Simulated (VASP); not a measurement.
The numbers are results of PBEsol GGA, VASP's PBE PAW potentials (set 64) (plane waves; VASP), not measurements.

A VASP calculation is set up with these files.

**KPOINTS**
```
k-points along high-symmetry lines
12
Line-mode
Reciprocal
  0.000000   0.000000   0.000000 ! GAMMA
  0.000000   0.000000  -0.500000 ! T

  0.000000   0.000000  -0.500000 ! T
 -0.328125   0.328125  -0.500000 ! H_2

 -0.343750   0.328125  -0.187500 ! H_0
  0.000000   0.500000   0.500000 ! L

  0.000000   0.500000   0.500000 ! L
  0.000000   0.000000   0.000000 ! GAMMA

  0.000000   0.000000   0.000000 ! GAMMA
 -0.335937   0.335937   0.000000 ! S_0

 -0.335937   0.328125  -0.343750 ! S_2
 -0.500000   0.000000  -1.000000 ! F

 -0.500000   0.000000  -1.000000 ! F
  0.000000   0.000000   0.000000 ! GAMMA
```

**POSCAR**
```
BeHg3Te4
1
   -0.0000000000     3.1454683694     3.1454683694
    3.1454683694    -0.0000000000     3.1454683694
   12.6537937421    12.6537937421    -0.0719202645
Hg Te Be
3 4 1
Direct
  0.0225126018   0.0225126018   0.9831155487
  0.0024949735   0.0024949735   0.2481287699
  0.9844106248   0.9844106248   0.5116920314
  0.2557668668   0.2557668668   0.0581748499
  0.2369989169   0.2369989169   0.3222508123
  0.2197625843   0.2197625843   0.5851780617
  0.2773838786   0.2773838786   0.7919620911
  0.0006695532   0.0006695532   0.7494978351
```

INCAR:
```
! general
SYSTEM  = BeHg3Te4
PREC    = Accurate
ENCUT   = 400   ! plane-wave cut-off (eV)
LREAL   = .FALSE.   ! projection in real space or not
LASPH   = .TRUE.
ICHARG  = 11   ! fixed density

! electronic loop
EDIFF   = 1E-7
NELM    = 100   ! most electronic steps
ALGO    = Normal   ! blocked Davidson
LMAXMIX = 6   ! l cut-off of mixed one-centre charges

! smearing
ISMEAR  = 0
SIGMA   = 0.05   ! width (eV)

! functional
GGA     = PS

! output
LWAVE   = .FALSE.
LCHARG  = .FALSE.
LORBIT  = 11
```

POTCAR, in this order: Hg Te Be (PBE.64 set). Program: vasp_std. Read from the step before: CHGCAR.

The resulting files:

OSZICAR:
```
       N       E                     dE             d eps       ncg     rms          rms(c)
DAV:   1     0.348825908301E+03    0.34883E+03   -0.23162E+04  6216   0.116E+03
DAV:   2     0.550369600693E+01   -0.34332E+03   -0.33398E+03  7174   0.283E+02
DAV:   3    -0.158250094444E+02   -0.21329E+02   -0.20939E+02  7518   0.691E+01
DAV:   4    -0.162533215904E+02   -0.42831E+00   -0.42570E+00  7867   0.892E+00
DAV:   5    -0.162607099730E+02   -0.73884E-02   -0.73851E-02  7485   0.119E+00
DAV:   6    -0.162609014406E+02   -0.19147E-03   -0.19145E-03  7957   0.173E-01
DAV:   7    -0.162609075760E+02   -0.61354E-05   -0.61353E-05  7619   0.277E-02
DAV:   8    -0.162609077770E+02   -0.20101E-06   -0.20118E-06  7133   0.441E-03
DAV:   9    -0.162609077834E+02   -0.64128E-08   -0.62303E-08  5152   0.900E-04
   1 F= -.16260908E+02 E0= -.16257692E+02  d E =-.643060E-02
```

**OUTCAR**
```
 val. band max:        3.3729713944   @ k =   0.0000   0.0000   0.0000

 cond. band min:       3.3867164470   @ k =   0.0000   0.0000  -0.1364



 k-point     1 :       0.0000    0.0000    0.0000
  band No.  band energies     occupation
      1      -8.8315      2.00000
      2      -8.5262      2.00000
      3      -8.3838      2.00000
      4      -7.9453      2.00000
      5      -4.0803      2.00000
      6      -4.0361      2.00000
      7      -4.0361      2.00000
      8      -3.9527      2.00000
      9      -3.9527      2.00000
     10      -3.9464      2.00000
     11      -3.8759      2.00000
     12      -3.8759      2.00000
     13      -3.5770      2.00000
     14      -3.5770      2.00000
     15      -3.5024      2.00000
     16      -3.5024      2.00000
     17      -3.4619      2.00000
     18      -3.4619      2.00000
     19      -3.4325      2.00000
     20      -2.4399      2.00000
     21      -0.5767      2.00000
     22      -0.0044      2.00000
     23       1.5403      2.00000
     24       1.5403      2.00000
     25       2.6755      2.00000
     26       2.6755      2.00000
     27       2.8792      2.00000
     28       2.8792      2.00000
     29       2.9203      2.00000
     30       3.1064      2.00000
     31       3.3729      1.18618
     32       3.3730      1.18541
     33       4.4710      0.00000
     34       4.6023      0.00000
     35       4.8836      0.00000
     36       6.5391      0.00000
     37       6.5391      0.00000

 k-point     2 :       0.0000    0.0000   -0.0455
  band No.  band energies     occupation
      1      -8.8310      2.00000
      2      -8.5292      2.00000
      3      -8.3807      2.00000
      4      -7.9459      2.00000
      5      -4.0807      2.00000
      6      -4.0361      2.00000
      7      -4.0361      2.00000
      8      -3.9527      2.00000
      9      -3.9526      2.00000
     10      -3.9448      2.00000
     11      -3.8759      2.00000
     12      -3.8759      2.00000
...
```

The density is held fixed in this step, so its total energy and stress have no physical meaning. There is no band gap: bands 31 and 32 touch at Γ and are both partly filled. The band edges printed in OUTCAR are only the nearest levels below and above the Fermi level on this path. Unless said otherwise, spin-orbit coupling is left out, though it shifts the bands of the heavy elements here.

The structure was generated: BeHg3Te4 was put into an ordered model structure (R3m), which need not be its known phase. It was relaxed first.
